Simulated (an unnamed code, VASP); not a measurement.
# AlN: VASP beside the unnamed code

Aim: how closely do two programs agree when they are given the same cell, functional and k mesh? The cell is taken from a series of runs on this material, whose earlier steps may have relaxed, scaled, displaced or heated it; both programs get it as it stands.

Calculated with the unnamed code; plane waves, with VASP 6.6.1 beside it; PBE.

## 1. Starting point

The cell holds 4 atoms: 2 Al and 2 N. Its edges and angles: a = 3.119 Å, b = 3.119 Å, c = 30.700 Å, α = 90.0°, β = 90.0°, γ = 120.0°. Vacuum lies along c.

## 2. VASP: G0W0 gap, PBE

Quasiparticle shifts depend on high empty states and on the cores, so they are the hardest test of two PAW sets.

Lines of VASP's logs that name or quote its potential files are left out.

The run reads the wave functions of an earlier VASP run, which isn't shown here.

INCAR

```
SYSTEM = AlN
PREC = Accurate
ENCUT = 450
ISMEAR = 0
SIGMA = 0.01
LREAL = .FALSE.
GGA = PE
NBANDS = 392
ALGO = EVGW0
NELMGW = 1
ENCUTGW = 75
NOMEGA = 64
PRECFOCK = Fast
NBANDSGW = 16
LWAVE = .FALSE.
LCHARG = .FALSE.
```

POSCAR

```
AlN
1.0
    3.1188356373      0.0000000000      0.0000000000
   -1.5594178186      2.7009908921      0.0000000000
    0.0000000000      0.0000000000     30.7000000000
Al N
2 2
Direct
    0.3333333333      0.6666666667      0.4390414855
    0.0000000000      0.0000000000      0.5609585145
    0.6666666667      0.3333333333      0.4386825391
    0.6666666667      0.3333333333      0.5613174609
```

KPOINTS

```
Automatic mesh
0
Gamma
6 6 1
0 0 0
```

The projector-augmented-wave data sets are Al_GW and N_GW (PBE family, release 64).

On the command line:

```sh
mpirun -np 8 vasp_std
```

Numbers of over 12 decimals in the logs are rounded to 6 here.

The program printed:

```text
[banner, memory and clock lines left out]
running    8 mpi-ranks, on    1 nodes
 distrk:  each k-point on    8 cores,    1 groups
 distr:  one band on    1 cores,    8 groups

 POSCAR found type information on POSCAR AlN
 POSCAR found :  2 types and       4 ions
|                                                                             |
|           W    W    AA    RRRRR   N    N  II  N    N   GGGG   !!!           |
|           W    W   A  A   R    R  NN   N  II  NN   N  G    G  !!!           |
|           W    W  A    A  R    R  N N  N  II  N N  N  G       !!!           |
|           W WW W  AAAAAA  RRRRR   N  N N  II  N  N N  G  GGG   !            |
|           WW  WW  A    A  R   R   N   NN  II  N   NN  G    G                |
|           W    W  A    A  R    R  N    N  II  N    N   GGGG   !!!           |
|                                                                             |
|     For optimal performance we recommend to set                             |
|       NCORE = 2 up to number-of-cores-per-socket                            |
|     NCORE specifies how many cores store one orbital (NPAR=cpu/NCORE).      |
|     This setting can greatly improve the performance of VASP for DFT.       |
|     The default, NCORE=1 might be grossly inefficient on modern             |
|     multi-core architectures or massively parallel machines. Do your        |
|     Unfortunately you need to use the default for GW and RPA                |
|     calculations (for HF NCORE is supported but not extensively tested      |
|     yet).                                                                   |
|                                                                             |

|                                                                             |
|           W    W    AA    RRRRR   N    N  II  N    N   GGGG   !!!           |
|           W    W   A  A   R    R  NN   N  II  NN   N  G    G  !!!           |
|           W    W  A    A  R    R  N N  N  II  N N  N  G       !!!           |
|           W WW W  AAAAAA  RRRRR   N  N N  II  N  N N  G  GGG   !            |
|           WW  WW  A    A  R   R   N   NN  II  N   NN  G    G                |
|           W    W  A    A  R    R  N    N  II  N    N   GGGG   !!!           |
|                                                                             |
|     The default for ENCUTGWSOFT is different in this version of VASP.       |
|     please manually set ENCUTGWSOFT =75 in the INCAR file.                  |
|                                                                             |

 LDA part: xc-table for (Slater+PW92), standard interpolation
 found WAVECAR, reading the header
 POSCAR, INCAR and KPOINTS ok, starting setup
 FFT: planning ... GRIDC
 FFT: planning ... GRID_SOFT
 FFT: planning ... GRID
 reading WAVECAR
 the WAVECAR file was read successfully
 initial charge from wavefunction

 The Fermi energy was updated, please check that it is located mid-gap
 values below the HOMO (VB) or above the LUMO (CB) will cause erroneous energies
 E-fermi :  -2.3205

 calculate exact exchange contribution
 the WAVEDER file was read successfully
energies w=
    0.000    0.000    0.361    0.000    0.721    0.000    1.080    0.000
    1.436    0.000    1.789    0.000    2.139    0.000    2.485    0.000
    2.827    0.000    3.164    0.000    3.496    0.000    3.824    0.000
    4.148    0.000    4.467    0.000    4.782    0.000    5.094    0.000
    5.402    0.000    5.708    0.000    6.011    0.000    6.312    0.000
    6.612    0.000    6.911    0.000    7.210    0.000    7.510    0.000
    7.812    0.000    8.115    0.000    8.421    0.000    8.731    0.000
    9.046    0.000    9.366    0.000    9.693    0.000   10.028    0.000
   10.372    0.000   10.726    0.000   11.092    0.000   11.472    0.000
   11.868    0.000   12.281    0.000   12.715    0.000   13.171    0.000
   13.654    0.000   14.167    0.000   14.714    0.000   15.301    0.000
   15.933    0.000   16.618    0.000   17.364    0.000   18.181    0.000
   19.083    0.000   20.086    0.000   21.208    0.000   22.475    0.000
   23.919    0.000   25.581    0.000   27.518    0.000   29.805    0.000
   32.546    0.000   35.894    0.000   40.074    0.000   45.435    0.000
   52.555    0.000   62.456    0.000   77.137    0.000  101.112    0.000
 responsefunction array rank=     400
 LDA part: xc-table for (Slater+PW92), standard interpolation

 allocating   8 responsefunctions rank=   400
 shmem allocating  64 responsefunctions rank=   400
 response function shared by NCSHMEM nodes    1
 Doing            8  frequencies on each core in blocks of           64
NQ=   1    0.0000    0.0000    0.0000,
|.........|.........|.........|.........|.........|.........|.........|.........
 performed        308000 updates of chi_q(r,r)
 total number of BLAS operations        355.07 Gflops
NQ=   2    0.1667    0.0000    0.0000,
|.........|.........|.........|.........|.........|.........|.........|.........
 performed        867000 updates of chi_q(r,r)
 total number of BLAS operations        955.06 Gflops
NQ=   3    0.3333    0.0000    0.0000,
|.........|.........|.........|.........|.........|.........|.........|.........
 performed       1426000 updates of chi_q(r,r)
 total number of BLAS operations       1636.31 Gflops
NQ=   4    0.5000   -0.0000    0.0000,
|.........|.........|.........|.........|.........|.........|.........|.........
 performed       1872000 updates of chi_q(r,r)
 total number of BLAS operations       2202.73 Gflops
NQ=   5    0.1667    0.1667    0.0000,
|.........|.........|.........|.........|.........|.........|.........|.........
 performed       2469000 updates of chi_q(r,r)
 total number of BLAS operations       2892.97 Gflops
NQ=   6    0.3333    0.1667    0.0000,
|.........|.........|.........|.........|.........|.........|.........|.........
 performed       3141000 updates of chi_q(r,r)
 total number of BLAS operations       3678.35 Gflops
NQ=   7    0.3333    0.3333    0.0000,
|.........|.........|.........|.........|.........|.........|.........|.........
 performed       3512000 updates of chi_q(r,r)
 total number of BLAS operations       4103.25 Gflops
 resolving degeneracies of screened two electron integrals

 calculate QP shifts <psi_nk| G(iteration)W_0 |psi_nk>: iteration 1
 entering main loop
```

OUTCAR, selected parts (step 2):

```text
ion  position               nearest neighbor table
   1  0.333  0.667  0.439-   3 1.80   3 1.80   3 1.80
   2  0.000  0.000  0.561-   4 1.80   4 1.80   4 1.80
   3  0.667  0.333  0.439-   1 1.80   1 1.80   1 1.80
   4  0.667  0.333  0.561-   2 1.80   2 1.80   2 1.80

  LATTYP: Found a hexagonal cell.
 ALAT       =     3.1188356373
 C/A-ratio  =     9.8434170858

 Subroutine GETGRP returns: Found 12 space group operations
 (whereof  6 operations were pure point group operations)

The static configuration has the point symmetry C_3v.
 The point group associated with its full space group is D_3d.

 Found      7 irreducible k-points:

   k-points           NKPTS =      7   k-points in BZ     NKDIM =     36   number of bands    NBANDS=    392

   dimension x,y,z NGX =    24 NGY =   24 NGZ =  216
   dimension x,y,z NGXF=    48 NGYF=   48 NGZF=  432

   ENCUT  =  450.0 eV  33.07 Ry    5.75 a.u.   5.39  5.39 53.10*2*pi/ulx,y,z

   NELECT =      16.0000    total number of electrons

  energy-cutoff  :      450.00
  volume of cell :      258.62
      direct lattice vectors                 reciprocal lattice vectors
     3.118835637  0.000000000  0.000000000     0.320632478  0.185117248  0.000000000
    -1.559417819  2.700990892  0.000000000     0.000000000  0.370234495  0.000000000
     0.000000000  0.000000000 30.700000000     0.000000000  0.000000000  0.032573290

 k-points in reciprocal lattice and weights: Automatic mesh
   0.00000000  0.00000000  0.00000000       0.028
   0.16666667  0.00000000  0.00000000       0.167
   0.33333333  0.00000000  0.00000000       0.167
   0.50000000 -0.00000000  0.00000000       0.083
   0.16666667  0.16666667  0.00000000       0.167
   0.33333333  0.16666667  0.00000000       0.333
   0.33333333  0.33333333  0.00000000       0.056

 E-fermi :  -2.3205

 QP shifts <psi_nk| G(iteration)W_0 |psi_nk>: iteration 1
 for sc-GW calculations column KS-energies equals QP-energies in previous step
 and V_xc(KS)=  KS-energies - (<T + V_ion + V_H > + <T+V_H+V_ion>^1  + <V_x>^1)
 k-point   1 :       0.0000    0.0000    0.0000
  band No.  KS-energies  QP-energies   sigma(KS)   V_xc(KS)     V^pw_x(r,r')   Z            occupation Imag(sigma)
    ...
      5      -4.4146      -5.4922     -18.0696     -16.6721     -20.9700       0.7710       2.0000       0.0447
      6      -4.4146      -5.4922     -18.0696     -16.6721     -20.9700       0.7710       2.0000       0.0447
      7      -4.3881      -5.4645     -18.1039     -16.7094     -21.0106       0.7719       2.0000       0.0445
      8      -4.3881      -5.4645     -18.1039     -16.7094     -21.0106       0.7719       2.0000       0.0445
      9      -1.1705      -0.2423      -6.9436      -8.0516      -4.5848       0.8378       0.0000      -0.0327
     10       0.2487       1.2222      -6.1114      -7.2640      -3.9874       0.8446       0.0000      -0.0342
     11       1.4509       1.7380      -2.6337      -2.9505      -1.5148       0.9063       0.0000      -0.0211
     12       1.7859       1.6984      -1.1714      -1.0789      -0.5481       0.9459       0.0000      -0.0120
    ...

 k-point   2 :       0.1667    0.0000    0.0000
  band No.  KS-energies  QP-energies   sigma(KS)   V_xc(KS)     V^pw_x(r,r')   Z            occupation Imag(sigma)
    ...
      5      -5.6380      -6.8951     -16.9028     -15.2449     -19.8320       0.7583       2.0000       0.0549
      6      -5.0975      -6.5149     -14.9185     -13.0414     -17.3728       0.7551       2.0000       0.0476
      7      -4.6217      -5.7441     -17.9034     -16.4412     -20.8251       0.7677       2.0000       0.0464
      8      -4.5906      -5.7090     -17.9467     -16.4919     -20.8736       0.7687       2.0000       0.0464
      9      -0.2475       0.7401      -7.2020      -8.3881      -4.8821       0.8326       0.0000      -0.0348
     10       0.9343       1.8652      -5.6630      -6.7634      -3.6720       0.8460       0.0000      -0.0355
     11       1.8772       2.5261      -4.4228      -5.1706      -2.8543       0.8678       0.0000      -0.0314
     12       2.3137       2.1586      -0.9952      -0.8322      -0.4325       0.9508       0.0000      -0.0111
    ...

 k-point   3 :       0.3333    0.0000    0.0000
  band No.  KS-energies  QP-energies   sigma(KS)   V_xc(KS)     V^pw_x(r,r')   Z            occupation Imag(sigma)
    ...
      5      -5.0314      -6.4738     -14.5356     -12.6247     -16.8866       0.7548       2.0000       0.0474
      6      -4.9960      -6.1946     -17.6434     -16.0736     -20.6151       0.7635       2.0000       0.0491
      7      -4.9551      -6.1456     -17.7010     -16.1433     -20.6752       0.7643       2.0000       0.0493
      8      -4.2760      -5.5796     -15.6114     -13.9029     -17.9543       0.7630       2.0000       0.0386
      9       1.1227       2.2544      -7.8615      -9.2534      -5.0748       0.8131       0.0000      -0.0448
     10       1.8618       2.9311      -6.2839      -7.5798      -3.7402       0.8252       0.0000      -0.0458
     11       2.0493       3.1141      -6.0935      -7.3807      -3.6721       0.8272       0.0000      -0.0463
     12       3.7083       4.7740      -5.9738      -7.2636      -3.0530       0.8262       0.0000      -0.0558
    ...

 k-point   4 :       0.5000   -0.0000    0.0000
  band No.  KS-energies  QP-energies   sigma(KS)   V_xc(KS)     V^pw_x(r,r')   Z            occupation Imag(sigma)
    ...
      5      -5.1665      -6.3993     -17.5380     -15.9236     -20.5345       0.7636       2.0000       0.0506
      6      -5.1217      -6.3448     -17.6011     -16.0005     -20.5993       0.7642       2.0000       0.0503
      7      -4.2593      -5.5696     -15.7515     -14.0304     -18.1430       0.7613       2.0000       0.0397
      8      -3.7245      -4.9176     -16.4488     -14.8929     -18.8075       0.7668       2.0000       0.0352
      9       0.7446       1.6751      -5.9823      -7.1042      -3.0951       0.8294       0.0000      -0.0437
     10       2.0793       3.2957      -6.9831      -8.4610      -3.8786       0.8231       0.0000      -0.0484
     11       2.4787       3.5689      -6.0872      -7.4219      -3.0700       0.8168       0.0000      -0.0532
     12       2.8858       4.2166      -7.2244      -8.8631      -3.9839       0.8120       0.0000      -0.0566
    ...

[... 3 further parts left out ...]
```

(Continued in part 2 of 2.)

[Lines on the potential files, build, host, timing and source positions are cut from VASP's logs without a mark.]

[Logs are printed without paths, hosts, clocks, repeated set-up lines and the standing remarks that a program may print on its own settings, such as how far it seeks lower states.]

[Hosts, paths, dates, database ids (printed as entryN), source tags and the programs' standing remarks are cut or masked in the printed files.]

[VASP runs that did not converge can be left out without a line of their own.]
